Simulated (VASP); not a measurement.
OSZICAR of a VASP run on C216:

**OSZICAR**
```
       N       E                     dE             d eps       ncg     rms          rms(c)
DAV:   1     0.548977254848E+04    0.54898E+04   -0.44928E+05  1092   0.133E+03
DAV:   2    -0.151749814078E+04   -0.70073E+04   -0.66292E+04  1422   0.331E+02
DAV:   3    -0.201852331951E+04   -0.50103E+03   -0.49664E+03  1332   0.880E+01
DAV:   4    -0.203020844732E+04   -0.11685E+02   -0.11648E+02  1320   0.146E+01
DAV:   5    -0.203054753433E+04   -0.33909E+00   -0.33852E+00  1332   0.223E+00    0.579E+01
RMM:   6    -0.198002259380E+04    0.50525E+02   -0.32890E+01  1092   0.737E+00    0.346E+01
RMM:   7    -0.196301723689E+04    0.17005E+02   -0.57668E+01  1092   0.102E+01    0.695E+00
RMM:   8    -0.196325799060E+04   -0.24075E+00   -0.35877E+00  1092   0.291E+00    0.117E+00
RMM:   9    -0.196330404982E+04   -0.46059E-01   -0.75569E-01  1120   0.110E+00    0.706E-01
RMM:  10    -0.196330990318E+04   -0.58534E-02   -0.10107E-01  1092   0.451E-01    0.123E-01
RMM:  11    -0.196331372257E+04   -0.38194E-02   -0.30415E-02  1107   0.202E-01    0.126E-01
RMM:  12    -0.196331391621E+04   -0.19364E-03   -0.45576E-03  1100   0.826E-02    0.723E-02
RMM:  13    -0.196331412777E+04   -0.21157E-03   -0.16554E-03  1078   0.399E-02    0.896E-03
RMM:  14    -0.196331414364E+04   -0.15863E-04   -0.18771E-04   959   0.156E-02    0.612E-03
RMM:  15    -0.196331414959E+04   -0.59566E-05   -0.74485E-05   747   0.742E-03
   1 F= -.19633141E+04 E0= -.19633141E+04  d E =-.196331E+04
```

Which electronic solver shows in the log?

It is blocked Davidson (ALGO = Normal, or the opening steps of other solvers) and then RMM-DIIS (ALGO = Fast or VeryFast). The INCAR had ALGO = Fast.

Can the final energy be trusted as converged?

Self-consistency was reached. It stopped with EDIFF = 1E-5, NELM = 100, NSW = 50 and EDIFFG = -0.03 after 1 ionic step (PBE GGA, plane waves, VASP's PBE PAW potentials (set 64)).  The supercell is sampled at Γ alone, which is coarse: total energies, pressure and levels can be off, energies of defects by several tenths of an eV.

The cell is a supercell, built from C (diamond).
